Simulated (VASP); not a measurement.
# ThS (Fm-3m) in VASP: single point with PBEsol

Aim: the single point of ThS with PBEsol.

All numbers are computed with VASP 6.6.1; they aren't measurements. Logs are shortened: lines on timing, memory, paths and dates and some standing lists are left out, and cuts for length are marked.

## 1. The cell of the first run

Symmetry: Fm-3m, No. 225, cubic system. Conventional cell: a = 5.706 Å, b = 5.706 Å, c = 5.706 Å, α = 90.00°, β = 90.00°, γ = 90.00°. Within 3.8 Å of Th (site symmetry m-3m) lie 6 S at 2.85 Å. Within 3.8 Å of S (site symmetry m-3m) lie 6 Th at 2.85 Å.

## 2. Single point, PBEsol

INCAR

```
ALGO = Normal
EDIFF = 1E-6
ENCUT = 500
GGA = PS
GGA_COMPAT = False
ISIF = 2
ISMEAR = -1
LASPH = True
LCHARG = False
LMAXMIX = 6
LREAL = False
LWAVE = False
NBANDS = 16
NELM = 200
PREC = Accurate
SIGMA = 0.1
```

KPOINTS

```
k-points
0
Gamma
  10 10 10
```

POSCAR

```
ThS
1.0
    0.0000000000      2.8530200000      2.8530200000
    2.8530200000      0.0000000000      2.8530200000
    2.8530200000      2.8530200000      0.0000000000
Th S
1 1
Direct
    0.0000000000      0.0000000000      0.0000000000
    0.5000000000      0.5000000000      0.5000000000
```

Potentials or basis: VASP PAW PBE potentials, release 64 (Th, S).

Command:

```bash
> cat potpaw_PBE.64/Th/POTCAR potpaw_PBE.64/S/POTCAR > POTCAR
> mpirun -np 1 vasp_std > vasp.out
```

OUTCAR:

```text
EDIFF = 1E-6
   ENCUT = 500
   GGA = PS
   ISIF = 2
   ISMEAR = -1
   LASPH = True
   LREAL = False
   NELM = 200
   PREC = Accurate

 ion  position               nearest neighbor table
   1  0.000  0.000  0.000-   2 2.85   2 2.85   2 2.85   2 2.85   2 2.85   2 2.85
   2  0.500  0.500  0.500-   1 2.85   1 2.85   1 2.85   1 2.85   1 2.85   1 2.85

  LATTYP: Found a face centered cubic cell.
 ALAT       =     5.7060400000

  Lattice vectors:

 A1 = (   0.0000000000,   2.8530200000,   2.8530200000)
 A2 = (   2.8530200000,   0.0000000000,   2.8530200000)
 A3 = (   2.8530200000,   2.8530200000,   0.0000000000)

Analysis of symmetry for initial positions (statically):
=====================================================================
 Subroutine PRICEL returns:
 Original cell was already a primitive cell.

 Routine SETGRP: Setting up the symmetry group for a
 face centered cubic supercell.

 Subroutine GETGRP returns: Found 48 space group operations
 (whereof 48 operations were pure point group operations)
 out of a pool of 48 trial point group operations.

The static configuration has the point symmetry O_h .

Analysis of symmetry for dynamics (positions and initial velocities):
=====================================================================
 Subroutine PRICEL returns:
 Original cell was already a primitive cell.

 Routine SETGRP: Setting up the symmetry group for a
 face centered cubic supercell.

 Subroutine GETGRP returns: Found 48 space group operations
 (whereof 48 operations were pure point group operations)
 out of a pool of 48 trial point group operations.

The dynamic configuration has the point symmetry O_h .

 Subroutine INISYM returns: Found 48 space group operations
 (whereof 48 operations are pure point group operations),
 and found     1 'primitive' translations

----------------------------------------------------------------------------------------

                                     Primitive cell

  volume of cell :      46.4456

  direct lattice vectors                    reciprocal lattice vectors
     0.000000000  2.853020000  2.853020000    -0.175252890  0.175252890  0.175252890
     2.853020000  0.000000000  2.853020000     0.175252890 -0.175252890  0.175252890
     2.853020000  2.853020000  0.000000000     0.175252890  0.175252890 -0.175252890

  length of vectors
     4.034779578  4.034779578  4.034779578     0.303546910  0.303546910  0.303546910

  position of ions in fractional coordinates (direct lattice)
[... 79 lines left out ...]
   EDIFF  = 0.1E-05   stopping-criterion for ELM
   LREAL  =      F    real-space projection
   EDIFFG = 0.1E-04   stopping-criterion for IOM
   NSW    =      0    number of steps for IOM
   IBRION =     -1    ionic relax: 0-MD 1-quasi-New 2-CG
   NFREE  =      0    steps in history (QN), initial steepest desc. (CG)
   ISIF   =      2    stress and relaxation
   ISYM   =      2    0-nonsym 1-usesym 2-fastsym
   POTIM  = 0.5000    time-step for ionic-motion
   TEBEG  =    0.0;   TEEND  =   0.0 temperature during run
   PSTRESS=    0.0 pullay stress
   NELECT =      18.0000    total number of electrons
   NUPDOWN=      -1.0000    fix difference up-down
   EMIN   =  10.00;   EMAX   =-10.00  energy-range for DOS
   EFERMI =   0.00;   METHOD = LEGACY
   ISMEAR =    -1;   SIGMA  =   0.10  broadening in eV -4-tet -1-fermi 0-gaus
   EFERMI_NEDOS =   21; number of points for ismear=-14 and -15
   IALGO  =     38    algorithm
   IMIX   =      4    mixing-type and parameters
     AMIX     =   0.40;   BMIX     =  1.00
     AMIX_MAG =   1.60;   BMIX_MAG =  1.00
  volume/ion in A,a.u.               =      23.22       156.72
  Fermi-wavevector in a.u.,A,eV,Ry     =   1.193578  2.255536 19.383251  1.424629
  Thomas-Fermi vector in A             =   2.329589
   LORBIT       =      0    0 simple, 1 ext, 2 COOP (PROOUT), +10 PAW based schemes
   GGA     = PS    functional components
   LHFCALC =     F    Hartree Fock is set to
   AEXX    =    0.0000 exact exchange contribution
   IVDW    =     0    specifies the selected vdW correction
   LEPSILON=     F    determine dielectric tensor
   LRPA    =     F    only Hartree local field effects (RPA)
 non-spin polarized calculation
  energy-cutoff  :      500.00
  volume of cell :       46.45
 maximum number of plane-waves:      1243
 NGX is ok and might be reduce to    30
   NGX = 15   NGY = 15   NGZ = 15

 number of electron      18.0000002 magnetization

 Free energy of the ion-electron system (eV)
  ---------------------------------------------------
  ext. energy  EPLUGINS =         0.00000000
  ---------------------------------------------------
  free energy    TOTEN  =       -16.39715964 eV

  energy without entropy =      -16.35821767  energy(sigma->0) =      -16.37768866

 E-fermi :   8.8013     XC(G=0): -11.0987

 val. band max:        8.7718541719   @ k =   0.2000   0.0000   0.0000
 cond. band min:       8.8927917213   @ k =  -0.4000   0.2000   0.0000
 fundamental gap:      0.1209375493
 Fermi energy:         8.8013251084

 k-point     1 :       0.0000    0.0000    0.0000
  band No.  band energies     occupation
      1     -31.1439      2.00000
      2      -8.8471      2.00000
      3      -8.8471      2.00000
      4      -8.8471      2.00000
      5      -6.0478      2.00000
      6       4.6825      2.00000
[... 433 lines left out ...]
      3      -9.2008      2.00000
      4      -9.1550      2.00000
      5      -5.2547      2.00000
      6       3.5775      2.00000
[... 8 lines left out ...]
     15      11.2619      0.00000
     16      11.9312      0.00000

 [... further k-points ...]

------------------------ aborting loop because EDIFF is reached ----------------------------------------

  FORCE on cell =-STRESS in cart. coord.  units (eV):
  Direction    XX          YY          ZZ          XY          YZ          ZX
  --------------------------------------------------------------------------------------
  -------------------------------------------------------------------------------------
  Total       -0.9380615     -0.9380615     -0.9380615      0.0000000      0.0000000      0.0000000
  in kB      -32.3591749    -32.3591749    -32.3591749      0.0000000      0.0000000      0.0000000
  external PRESSURE =     -32.3591749 kB  Pullay stress =       0.0000000 kB

 VOLUME and BASIS-vectors are now :
 -----------------------------------------------------------------------------
  energy-cutoff  :      500.00
  volume of cell :       46.45
      direct lattice vectors                 reciprocal lattice vectors
     0.000000000  2.853020000  2.853020000    -0.175252890  0.175252890  0.175252890
     2.853020000  0.000000000  2.853020000     0.175252890 -0.175252890  0.175252890
     2.853020000  2.853020000  0.000000000     0.175252890  0.175252890 -0.175252890

 POSITION                                       TOTAL-FORCE (eV/Angst)
 -----------------------------------------------------------------------------------
      0.00000      0.00000      0.00000        -0.000000     -0.000000      0.000000
      2.85302      2.85302      2.85302         0.000000      0.000000     -0.000000
 -----------------------------------------------------------------------------------
    total drift:                               -0.000000      0.000000      0.000000

  FREE ENERGIE OF THE ION-ELECTRON SYSTEM (eV)
  ---------------------------------------------------
  free  energy   TOTEN  =       -16.3971596388 eV

  energy  without entropy=      -16.3582176731  energy(sigma->0) =      -16.37768866
```

Wall time 44 s (1 thread of Intel Xeon Platinum 8259CL at 2.50GHz (Skylake/Cascade Lake), shared host); peak memory 0.2 GiB.

Results:

```
Free energy            : -16.3972 eV
Pressure               : -3.2 GPa
Band gap on the k mesh : zero (bands 9 and 10 overlap by 1.08 eV)
```

Caveat: the cell stands under tension; the PAW data sets were made with another functional, which shifts forces and pressure a little; spin-orbit coupling is left out, which moves the levels of the heavy elements.

The gap in the log of VASP goes by the Fermi energy; the results here count the filled bands.